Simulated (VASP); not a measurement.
Method: PBE GGA, VASP's PBE PAW potentials (set 64) (plane waves; VASP 6.6.1).

VASP input:

File POSCAR:
```
Cd
1
    1.5198000000    -2.6323710000     0.0000000000
    1.5198000000     2.6323710000     0.0000000000
    0.0000000000     0.0000000000     5.7324000000
Cd
2
Direct
  0.3633147372   0.7156430204   0.2500000000
  0.6666670000   0.3333330000   0.7500000000
```

KPOINTS:
```
Automatic mesh
0
Gamma
10 10 5
0 0 0
```

### INCAR
```
ALGO = Normal
EDIFF = 1E-6
EDIFFG = -0.01
ENCUT = 400
GGA = PE
IBRION = 2
ISIF = 2
ISMEAR = 1
LASPH = .TRUE.
LCHARG = .FALSE.
LMAXMIX = 4
LREAL = .FALSE.
LWAVE = .FALSE.
NELM = 100
NSW = 40
PREC = Accurate
SIGMA = 0.1
SYSTEM = Cd
```

POTCAR, in this order: Cd (PBE.64 set). Program: vasp_std.

Output

File OSZICAR:
```
       N       E                     dE             d eps       ncg     rms          rms(c)
DAV:   1     0.141797094378E+03    0.14180E+03   -0.11589E+04  5008   0.122E+03
DAV:   2     0.134027392897E+01   -0.14046E+03   -0.13770E+03  5160   0.340E+02
DAV:   3    -0.158531360480E+01   -0.29256E+01   -0.29231E+01  6160   0.587E+01
DAV:   4    -0.158841134020E+01   -0.30977E-02   -0.30977E-02  5840   0.167E+00
DAV:   5    -0.158842043045E+01   -0.90903E-05   -0.90901E-05  6224   0.832E-02    0.395E+00
DAV:   6    -0.150383545047E+01    0.84585E-01   -0.25783E-01  5200   0.639E+00    0.323E+00
DAV:   7    -0.150019198805E+01    0.36435E-02   -0.27293E-02  5576   0.166E+00    0.158E+00
DAV:   8    -0.150066825636E+01   -0.47627E-03   -0.32678E-03  5352   0.808E-01    0.881E-02
DAV:   9    -0.150072255378E+01   -0.54297E-04   -0.31713E-05  6456   0.634E-02    0.315E-02
DAV:  10    -0.150075852364E+01   -0.35970E-04   -0.33934E-05  5496   0.673E-02    0.298E-03
DAV:  11    -0.150075845618E+01    0.67462E-07   -0.23494E-08  3616   0.144E-03
   1 F= -.15007585E+01 E0= -.15006667E+01  d E =-.150076E+01
       N       E                     dE             d eps       ncg     rms          rms(c)
DAV:   1    -0.150083961324E+01   -0.81090E-04   -0.46789E-02  5008   0.169E+00    0.125E-02
DAV:   2    -0.150085537051E+01   -0.15757E-04   -0.16518E-04  5368   0.110E-01    0.561E-03
DAV:   3    -0.150085506165E+01    0.30885E-06   -0.10601E-06  3600   0.878E-03
   2 F= -.15008551E+01 E0= -.15007622E+01  d E =-.966055E-04
       N       E                     dE             d eps       ncg     rms          rms(c)
DAV:   1    -0.150099404271E+01   -0.13867E-03   -0.42135E-01  4992   0.506E+00    0.370E-02
DAV:   2    -0.150113614300E+01   -0.14210E-03   -0.14843E-03  5280   0.330E-01    0.173E-02
DAV:   3    -0.150113330372E+01    0.28393E-05   -0.99398E-06  5952   0.265E-02    0.124E-02
DAV:   4    -0.150113099336E+01    0.23104E-05   -0.65303E-06  5416   0.169E-02    0.168E-03
DAV:   5    -0.150113096865E+01    0.24710E-07   -0.28279E-07  2584   0.359E-03
   3 F= -.15011310E+01 E0= -.15010350E+01  d E =-.372512E-03
       N       E                     dE             d eps       ncg     rms          rms(c)
DAV:   1    -0.150108891376E+01    0.42080E-04   -0.16845E+00  4992   0.101E+01    0.750E-02
DAV:   2    -0.150166072567E+01   -0.57181E-03   -0.59797E-03  5272   0.668E-01    0.346E-02
DAV:   3    -0.150164961905E+01    0.11107E-04   -0.39661E-05  5992   0.533E-02    0.247E-02
DAV:   4    -0.150164060581E+01    0.90132E-05   -0.24970E-05  5488   0.331E-02    0.357E-03
DAV:   5    -0.150164049918E+01    0.10663E-06   -0.11289E-06  2960   0.716E-03
   4 F= -.15016405E+01 E0= -.15015387E+01  d E =-.882043E-03
       N       E                     dE             d eps       ncg     rms          rms(c)
DAV:   1    -0.150012194510E+01    0.15187E-02   -0.67442E+00  4992   0.203E+01    0.155E-01
DAV:   2    -0.150246109354E+01   -0.23391E-02   -0.24423E-02  5296   0.138E+00    0.727E-02
DAV:   3    -0.150241720968E+01    0.43884E-04   -0.15831E-04  6000   0.109E-01    0.509E-02
DAV:   4    -0.150238134833E+01    0.35861E-04   -0.97309E-05  5528   0.656E-02    0.834E-03
DAV:   5    -0.150238087379E+01    0.47454E-06   -0.49161E-06  5792   0.145E-02
   5 F= -.15023809E+01 E0= -.15022693E+01  d E =-.162242E-02
       N       E                     dE             d eps       ncg     rms          rms(c)
DAV:   1    -0.149292186332E+01    0.94595E-02   -0.27079E+01  4992   0.408E+01    0.352E-01
DAV:   2    -0.150308926891E+01   -0.10167E-01   -0.10559E-01  5312   0.312E+00    0.169E-01
DAV:   3    -0.150292109710E+01    0.16817E-03   -0.62697E-04  6088   0.229E-01    0.113E-01
DAV:   4    -0.150278082836E+01    0.14027E-03   -0.36175E-04  5496   0.130E-01    0.235E-02
DAV:   5    -0.150277803733E+01    0.27910E-05   -0.22649E-05  6016   0.314E-02    0.829E-03
DAV:   6    -0.150277783796E+01    0.19937E-06   -0.12048E-06  2960   0.892E-03
   6 F= -.15027778E+01 E0= -.15026591E+01  d E =-.201938E-02
```

File OUTCAR:
```
------------------------ aborting loop because EDIFF is reached ----------------------------------------
  FORCE on cell =-STRESS in cart. coord.  units (eV):
  Direction    XX          YY          ZZ          XY          YZ          ZX
  --------------------------------------------------------------------------------------
  Total       -0.2228681     -0.2307230     -0.3839000      0.0030236      0.0000000      0.0000000
  in kB       -7.7849968     -8.0593781    -13.4099953      0.1056168      0.0000000      0.0000000
  external PRESSURE =      -9.7514567 kB  Pullay stress =       0.0000000 kB
  volume of cell :       45.87
      direct lattice vectors                 reciprocal lattice vectors
     1.519800000 -2.632371000  0.000000000     0.328990657 -0.189942831  0.000000000
     1.519800000  2.632371000  0.000000000     0.328990657  0.189942831  0.000000000
     0.000000000  0.000000000  5.732400000     0.000000000  0.000000000  0.174447003
 POSITION                                       TOTAL-FORCE (eV/Angst)
 -----------------------------------------------------------------------------------
      1.57611      0.89709      1.43310         0.003473      0.003360     -0.000000
      1.58349     -0.84709      4.29930        -0.003473     -0.003360      0.000000
 -----------------------------------------------------------------------------------
    total drift:                                0.000018     -0.000010      0.000000
  FREE ENERGIE OF THE ION-ELECTRON SYSTEM (eV)
  ---------------------------------------------------
  free  energy   TOTEN  =        -1.5027778380 eV

  energy  without entropy=       -1.5024217506  energy(sigma->0) =       -1.50265914

 reached required accuracy - stopping structural energy minimisation
```
(Selected blocks of OUTCAR.)

### CONTCAR
```
Cd
   1.00000000000000
     1.5198000000000000   -2.6323710000000000    0.0000000000000000
     1.5198000000000000    2.6323710000000000    0.0000000000000000
     0.0000000000000000    0.0000000000000000    5.7324000000000002
  Cd
     2
Direct
     0.3481285393812901    0.6889217081994853    0.2500000000000000
     0.6818531978187063    0.3600543122005196    0.7500000000000000
```

The compound is Cd in the hcp structure. In the starting cell atoms are displaced from their ideal sites. This run relaxes the ions in a fixed cell. Symmetry was kept, so distortions that lower it aren't found.
